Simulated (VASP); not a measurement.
# Ti3Pd (Pm-3m) in VASP: notebook

The runs below take Ti3Pd through relaxation of cell and atoms, single point, with r2SCAN.

Everything below comes from runs of VASP 6.6.1. Logs are shortened: lines on timing, memory, paths and dates and some standing lists are left out, and cuts for length are marked.

## (1) The cell of the first run

It takes space group Pm-3m (No. 221, cubic). Conventional cell: a = 4.070 Å, b = 4.070 Å, c = 4.070 Å, α = 90.00°, β = 90.00°, γ = 90.00°. Within 3.8 Å of Pd (site symmetry m-3m) lie 12 Ti at 2.88 Å. Within 3.8 Å of Ti (site symmetry 4/mmm) lie 4 Pd at 2.88 Å and 8 Ti at 2.88 Å.

## (2) Relaxation of cell and atoms, r2SCAN

Input file POSCAR:

```
Ti3Pd
1.0
    4.0700000000      0.0000000000      0.0000000000
    0.0000000000      4.0700000000      0.0000000000
    0.0000000000      0.0000000000      4.0700000000
Pd Ti
1 3
Direct
    0.0000000000      0.0000000000      0.0000000000
    0.0000000000      0.5000000000      0.5000000000
    0.5000000000      0.0000000000      0.5000000000
    0.5000000000      0.5000000000      0.0000000000
```

Input file INCAR.step1:

```
PREC     = Accurate       # precision mode
ENCUT    = 600            # plane-wave cutoff, eV
ISMEAR   = 0              # smearing method
SIGMA    = 0.1            # smearing width, eV
LREAL    = False          # projectors in reciprocal space
LASPH    = True           # aspherical terms in the spheres
NELM     = 100            # most SCF steps
GGA      = PE             # functional
ALGO     = Normal         # electronic algorithm
EDIFF    = 1E-4           # SCF threshold, eV
LWAVE    = True           # write WAVECAR
LCHARG   = False          # write CHGCAR
```

Input file INCAR.step2:

```
PREC     = Accurate       # precision mode
ENCUT    = 600            # plane-wave cutoff, eV
EDIFF    = 1E-6           # SCF threshold, eV
ISMEAR   = 0              # smearing method
SIGMA    = 0.1            # smearing width, eV
LREAL    = False          # projectors in reciprocal space
LASPH    = True           # aspherical terms in the spheres
NELM     = 100            # most SCF steps
ALGO     = Normal         # electronic algorithm
ISIF     = 3              # what is computed and relaxed
LWAVE    = False          # write WAVECAR
LCHARG   = False          # write CHGCAR
METAGGA  = R2SCAN         # meta-GGA
LMIXTAU  = True         
IBRION   = 2              # ionic algorithm
NSW      = 80             # ionic steps
EDIFFG   = -0.03          # ionic threshold
ISTART   = 1
```

Input file KPOINTS:

```
regular mesh
0
Gamma
  6 6 6
```

Potentials or basis: VASP PAW PBE potentials, release 64 (Pd, Ti_sv).

Run with:

```console
$ cat potpaw_PBE.64/Pd/POTCAR potpaw_PBE.64/Ti_sv/POTCAR > POTCAR
$ cp INCAR.step1 INCAR
$ mpirun -np 1 vasp_std > vasp.out
$ cp INCAR.step2 INCAR
$ mpirun -np 1 vasp_std > vasp.out
```

OUTCAR:

```text
PREC = Accurate
   ENCUT = 600
   EDIFF = 1E-6
   ISMEAR = 0
   LREAL = False
   LASPH = True
   NELM = 100
   ISIF = 3
   METAGGA = R2SCAN
   IBRION = 2
   NSW = 80
   EDIFFG = -0.03
   ISTART = 1

 ion  position               nearest neighbor table
   1  0.000  0.000  0.000-   2 2.88   3 2.88   4 2.88   2 2.88   3 2.88   2 2.88   4 2.88   2 2.88
                             3 2.88   4 2.88   3 2.88   4 2.88
   2  0.000  0.500  0.500-   1 2.88   3 2.88   4 2.88   1 2.88   4 2.88   1 2.88   3 2.88   1 2.88
                             3 2.88   4 2.88   4 2.88   3 2.88
   3  0.500  0.000  0.500-   1 2.88   2 2.88   4 2.88   1 2.88   4 2.88   2 2.88   4 2.88   4 2.88
                             1 2.88   2 2.88   1 2.88   2 2.88
   4  0.500  0.500  0.000-   1 2.88   2 2.88   3 2.88   2 2.88   3 2.88   1 2.88   3 2.88   3 2.88
                             1 2.88   2 2.88   2 2.88   1 2.88

  LATTYP: Found a simple cubic cell.
 ALAT       =     4.0700000000

  Lattice vectors:

 A1 = (   4.0700000000,   0.0000000000,   0.0000000000)
 A2 = (   0.0000000000,   4.0700000000,   0.0000000000)
 A3 = (   0.0000000000,   0.0000000000,   4.0700000000)

Analysis of symmetry for initial positions (statically):
=====================================================================
 Subroutine PRICEL returns:
 Original cell was already a primitive cell.

 Routine SETGRP: Setting up the symmetry group for a
 simple cubic supercell.

 Subroutine GETGRP returns: Found 48 space group operations
 (whereof 48 operations were pure point group operations)
 out of a pool of 48 trial point group operations.

The static configuration has the point symmetry O_h .

Analysis of symmetry for dynamics (positions and initial velocities):
=====================================================================
 Subroutine PRICEL returns:
 Original cell was already a primitive cell.

 Routine SETGRP: Setting up the symmetry group for a
 simple cubic supercell.

 Subroutine GETGRP returns: Found 48 space group operations
 (whereof 48 operations were pure point group operations)
 out of a pool of 48 trial point group operations.

The dynamic configuration has the point symmetry O_h .

 Subroutine INISYM returns: Found 48 space group operations
 (whereof 48 operations are pure point group operations),
 and found     1 'primitive' translations

----------------------------------------------------------------------------------------

                                     Primitive cell

  volume of cell :      67.4191

  direct lattice vectors                    reciprocal lattice vectors
     4.070000000  0.000000000  0.000000000     0.245700246  0.000000000  0.000000000
     0.000000000  4.070000000  0.000000000     0.000000000  0.245700246  0.000000000
     0.000000000  0.000000000  4.070000000     0.000000000  0.000000000  0.245700246

  length of vectors
     4.070000000  4.070000000  4.070000000     0.245700246  0.245700246  0.245700246

  position of ions in fractional coordinates (direct lattice)
     0.000000000  0.000000000  0.000000000
     0.000000000  0.500000000  0.500000000
     0.500000000  0.000000000  0.500000000
     0.500000000  0.500000000  0.000000000

  ion indices of the primitive-cell ions
   primitive index   ion index
                 1           1
                 2           2
                 3           3
                 4           4

----------------------------------------------------------------------------------------

 KPOINTS: regular mesh

Automatic generation of k-mesh.
 Grid dimensions read from file:
 generate k-points for:    6    6    6

 Generating k-lattice:

  Cartesian coordinates                     Fractional coordinates (reciprocal lattice)
     0.040950041  0.000000000  0.000000000     0.166666667  0.000000000  0.000000000
     0.000000000  0.040950041  0.000000000     0.000000000  0.166666667  0.000000000
     0.000000000  0.000000000  0.040950041     0.000000000  0.000000000  0.166666667

  Length of vectors
     0.040950041  0.040950041  0.040950041

  Shift w.r.t. Gamma in fractional coordinates (k-lattice)
     0.000000000  0.000000000  0.000000000

 Subroutine IBZKPT returns following result:
 ===========================================

 Found     20 irreducible k-points:

 Following reciprocal coordinates:
            Coordinates               Weight
  0.000000  0.000000  0.000000      1.000000
  0.166667  0.000000  0.000000      6.000000
  0.333333  0.000000  0.000000      6.000000
  0.500000  0.000000  0.000000      3.000000
  0.166667  0.166667  0.000000     12.000000
  0.333333  0.166667  0.000000     24.000000
[... 12 lines left out ...]
  0.500000  0.500000  0.333333      6.000000
  0.500000  0.500000  0.500000      1.000000
   k-points           NKPTS =     20   k-points in BZ     NKDIM =     20   number of bands    NBANDS=     27
   number of dos      NEDOS =    301   number of ions     NIONS =      4
   total plane-waves  NPLWV =  46656
   dimension x,y,z NGX =    36 NGY =   36 NGZ =   36
   dimension x,y,z NGXF=    72 NGYF=   72 NGZF=   72
   ions per type =               1   3
   NGX,Y,Z   is equivalent  to a cutoff of  14.70, 14.70, 14.70 a.u.
   NGXF,Y,Z  is equivalent  to a cutoff of  29.41, 29.41, 29.41 a.u.
 SYSTEM =  unknown system
   PREC   = accura    normal or accurate (medium, high low for compatibility)
   ISTART =      1    job   : 0-new  1-cont  2-samecut
   ICHARG =      0    charge: 1-file 2-atom 10-const
   ISPIN  =      1    spin polarized calculation?
   LNONCOLLINEAR =      F non collinear calculations
   LSORBIT =      F    spin-orbit coupling
   LASPH  =      T    aspherical Exc in radial PAW
   ENCUT  =  600.0 eV  44.10 Ry    6.64 a.u.   8.13  8.13  8.13*2*pi/ulx,y,z
   NELM   =    100;   NELMIN=  2; NELMDL=  0     # of ELM steps
   EDIFF  = 0.1E-05   stopping-criterion for ELM
   LREAL  =      F    real-space projection
   EDIFFG = -.3E-01   stopping-criterion for IOM
   NSW    =     80    number of steps for IOM
   IBRION =      2    ionic relax: 0-MD 1-quasi-New 2-CG
   NFREE  =      1    steps in history (QN), initial steepest desc. (CG)
   ISIF   =      3    stress and relaxation
   ISYM   =      2    0-nonsym 1-usesym 2-fastsym
   POTIM  = 0.5000    time-step for ionic-motion
   TEBEG  =    0.0;   TEEND  =   0.0 temperature during run
   PSTRESS=    0.0 pullay stress
   NELECT =      46.0000    total number of electrons
   NUPDOWN=      -1.0000    fix difference up-down
   EMIN   =  10.00;   EMAX   =-10.00  energy-range for DOS
   EFERMI =   0.00;   METHOD = LEGACY
   ISMEAR =     0;   SIGMA  =   0.10  broadening in eV -4-tet -1-fermi 0-gaus
   EFERMI_NEDOS =   21; number of points for ismear=-14 and -15
   IALGO  =     38    algorithm
   IMIX   =      4    mixing-type and parameters
     AMIX     =   0.40;   BMIX     =  1.00
     AMIX_MAG =   1.60;   BMIX_MAG =  1.00
  volume/ion in A,a.u.               =      16.85       113.74
  Fermi-wavevector in a.u.,A,eV,Ry     =   1.441229  2.723528 28.261225  2.077141
  Thomas-Fermi vector in A             =   2.559885
   LORBIT       =      0    0 simple, 1 ext, 2 COOP (PROOUT), +10 PAW based schemes
   METAGGA = R2SCAN    functional components
   LHFCALC =     F    Hartree Fock is set to
   AEXX    =    0.0000 exact exchange contribution
   IVDW    =     0    specifies the selected vdW correction
   LEPSILON=     F    determine dielectric tensor
   LRPA    =     F    only Hartree local field effects (RPA)
 conjugate gradient relaxation of ions
 non-spin polarized calculation
 Gauss-broadening in eV      SIGMA  =   0.10
  energy-cutoff  :      600.00
  volume of cell :       67.42
 maximum number of plane-waves:      2301
 NGX is ok and might be reduce to    36
   NGX = 17   NGY = 17   NGZ = 17

--------------------------------------- Ionic step        1  -------------------------------------------

 number of electron      46.0000005 magnetization

 Free energy of the ion-electron system (eV)
  ---------------------------------------------------
  ext. energy  EPLUGINS =         0.00000000
  ---------------------------------------------------
  free energy    TOTEN  =       -62.66511264 eV

  energy without entropy =      -62.62757384  energy(sigma->0) =      -62.64634324

------------------------ aborting loop because EDIFF is reached ----------------------------------------

  FORCE on cell =-STRESS in cart. coord.  units (eV):
  Direction    XX          YY          ZZ          XY          YZ          ZX
  --------------------------------------------------------------------------------------
  -------------------------------------------------------------------------------------
  Total       -1.9220377     -1.9220377     -1.9220377     -0.0000000     -0.0000000      0.0000000
  in kB      -45.6761263    -45.6761263    -45.6761263     -0.0000000     -0.0000000      0.0000000
  external PRESSURE =     -45.6761263 kB  Pullay stress =       0.0000000 kB

 VOLUME and BASIS-vectors are now :
 -----------------------------------------------------------------------------
  energy-cutoff  :      600.00
  volume of cell :       67.42
      direct lattice vectors                 reciprocal lattice vectors
     4.070000000  0.000000000  0.000000000     0.245700246  0.000000000  0.000000000
     0.000000000  4.070000000  0.000000000     0.000000000  0.245700246  0.000000000
     0.000000000  0.000000000  4.070000000     0.000000000  0.000000000  0.245700246
[... 39 lines left out ...]
 POSITION                                       TOTAL-FORCE (eV/Angst)
 -----------------------------------------------------------------------------------
      0.00000      0.00000      0.00000         0.000000      0.000000      0.000000
     -0.00000      1.98783      1.98783        -0.000000     -0.000000      0.000000
      1.98783      0.00000      1.98783         0.000000     -0.000000      0.000000
      1.98783      1.98783      0.00000         0.000000      0.000000      0.000000
 -----------------------------------------------------------------------------------
    total drift:                                0.000000      0.000000      0.000000

  FREE ENERGIE OF THE ION-ELECTRON SYSTEM (eV)
  ---------------------------------------------------
  free  energy   TOTEN  =       -62.6630099306 eV

  energy  without entropy=      -62.6309956373  energy(sigma->0) =      -62.64700278

--------------------------------------- Ionic step        3  -------------------------------------------

 number of electron      46.0000000 magnetization

 Free energy of the ion-electron system (eV)
  ---------------------------------------------------
  ext. energy  EPLUGINS =         0.00000000
  ---------------------------------------------------
  free energy    TOTEN  =       -62.69902093 eV

  energy without entropy =      -62.66379863  energy(sigma->0) =      -62.68140978

 E-fermi :   9.1050     XC(G=0): -12.9944

 val. band max:        9.1025654790   @ k =   0.3333   0.3333   0.3333
 cond. band min:       9.1402076675   @ k =   0.5000   0.5000   0.3333
 fundamental gap:      0.0376421885
 Fermi energy:         9.1049646870

 k-point     1 :       0.0000    0.0000    0.0000
  band No.  band energies     occupation
      1     -50.0606      2.00000
      2     -49.8982      2.00000
      3     -49.8982      2.00000
      4     -25.4686      2.00000
      5     -25.4686      2.00000
      6     -25.4686      2.00000
[... 19 lines left out ...]
     26      11.7996      0.00000
     27      11.7996      0.00000
[... 590 lines left out ...]
 POSITION                                       TOTAL-FORCE (eV/Angst)
 -----------------------------------------------------------------------------------
      0.00000      0.00000      0.00000         0.000000      0.000000      0.000000
     -0.00000      2.01155      2.01155        -0.000000     -0.000000      0.000000
      2.01155      0.00000      2.01155         0.000000     -0.000000      0.000000
      2.01155      2.01155      0.00000         0.000000      0.000000      0.000000
 -----------------------------------------------------------------------------------
    total drift:                                0.000000      0.000000      0.000000

  FREE ENERGIE OF THE ION-ELECTRON SYSTEM (eV)
  ---------------------------------------------------
  free  energy   TOTEN  =       -62.6990209272 eV

  energy  without entropy=      -62.6637986292  energy(sigma->0) =      -62.68140978

 reached required accuracy - stopping structural energy minimisation
```

Run time: 17 min. Hardware: 1 thread of AMD EPYC 7R43 (Zen 3), shared host; peak memory 0.22 GiB.

Results:

```yaml
Free_energy: -62.6990 eV
Relaxed_volume: 16.28 Å³/atom
Relaxed_cell: a = 4.023 Å, b = 4.023 Å, c = 4.023 Å, α = 90.00°, β = 90.00°, γ = 90.00°
Space_group_after_relaxing_to_0.05_Å: Pm-3m (No. 221)
Energy_gained_by_relaxing: 8.5 meV/atom
Ionic_steps: 3
Pressure_after_relaxing: -0.1 GPa
Band_gap_on_the_k_mesh: zero (band 23 reaches 9.86 eV, above the bottom of band 24 at 9.02 eV)
```

Step by step:
| step | energy change (eV) | largest force (eV/Å) | pressure (GPa) | volume (Å³) |
| --- | --- | --- | --- | --- |
| 1 | 0.0000 | 0.0000 | -4.57 | 67.42 |
| 2 | 0.0021 | 0.0000 | 5.25 | 62.84 |
| 3 | -0.0339 | 0.0000 | -0.06 | 65.12 |

Final structure:
```yaml
crystal:
  lattice:
    - [4.02310, 0.00000, 0.00000]
    - [0.00000, 4.02310, 0.00000]
    - [0.00000, 0.00000, 4.02310]
  atoms:
    - { symbol: Pd, position: [0.00000, 0.00000, 0.00000] }
    - { symbol: Ti, position: [0.00000, 0.50000, 0.50000] }
    - { symbol: Ti, position: [0.50000, 0.00000, 0.50000] }
    - { symbol: Ti, position: [0.50000, 0.50000, 0.00000] }
```

Caveat: the PAW data sets were made with another functional, which shifts forces and pressure a little.

## (3) Single point, r2SCAN

This run uses another cell than the first one, of 16.22 Å³/atom, 0.963 times its volume.

Input file POSCAR:

```
Ti3Pd
1.0
    4.0185732695      0.0000000000      0.0000000000
    0.0000000000      4.0185732695      0.0000000000
    0.0000000000      0.0000000000      4.0185732695
Pd Ti
1 3
Direct
    0.0000000000      0.0000000000      0.0000000000
    0.0000000000      0.5000000000      0.5000000000
    0.5000000000      0.0000000000      0.5000000000
    0.5000000000      0.5000000000      0.0000000000
```

Input file INCAR.step1:

```
SYSTEM = Ti3Pd
PREC = Accurate
ENCUT = 520
ISMEAR = 0
SIGMA = 0.1
LREAL = .False.
LASPH = .True.
NELM = 80
NBANDS = 31
GGA = PE
ALGO = Normal
EDIFF = 1E-4
LWAVE = .True.
LCHARG = .False.
```

Input file INCAR.step2:

```
SYSTEM = Ti3Pd
PREC = Accurate
ENCUT = 520
EDIFF = 1E-7
ISMEAR = 0
SIGMA = 0.1
LREAL = .False.
LASPH = .True.
NELM = 80
ALGO = Normal
ISIF = 2
LWAVE = .False.
LCHARG = .False.
METAGGA = R2SCAN
LMIXTAU = .True.
NBANDS = 31
ISTART = 1
```

Input file KPOINTS:

```
regular mesh
0
Gamma
  6 6 6
  0 0 0
```

Potentials or basis: VASP PAW PBE potentials, release 64 (Pd, Ti_sv).

Run with:

```console
$ cat potpaw_PBE.64/Pd/POTCAR potpaw_PBE.64/Ti_sv/POTCAR > POTCAR
$ cp INCAR.step1 INCAR
$ mpirun -np 1 vasp_std > vasp.out
$ cp INCAR.step2 INCAR
$ mpirun -np 1 vasp_std > vasp.out
```

It took 2.7 min on 1 thread of Intel Xeon Platinum 8488C (Sapphire Rapids), shared host; peak memory 0.18 GiB.

Results (log left out):

```yaml
Free_energy: -62.6993 eV
Pressure: 0.4 GPa
Band_gap_on_the_k_mesh: zero (band 23 reaches 9.91 eV, above the bottom of band 24 at 9.05 eV)
```

Levels at points of the mesh, in eV from the Fermi level:
```csv
k point,band 20,band 21,band 22,band 23,band 24,band 25,band 26,band 27
"(0.00, 0.00, 0.00)",-0.36,-0.36,-0.36,0.76,0.76,2.71,2.71,2.71
"(0.50, 0.00, 0.00)",-1.88,-0.79,-0.71,-0.71,0.96,0.96,1.31,1.50
"(0.50, 0.50, 0.00)",-2.48,-1.23,-0.76,-0.50,-0.09,-0.09,1.28,1.28
"(0.50, 0.50, 0.50)",-0.74,-0.74,0.33,0.33,0.33,0.64,0.82,0.82
```

Caveat: the PAW data sets were made with another functional, which shifts forces and pressure a little.
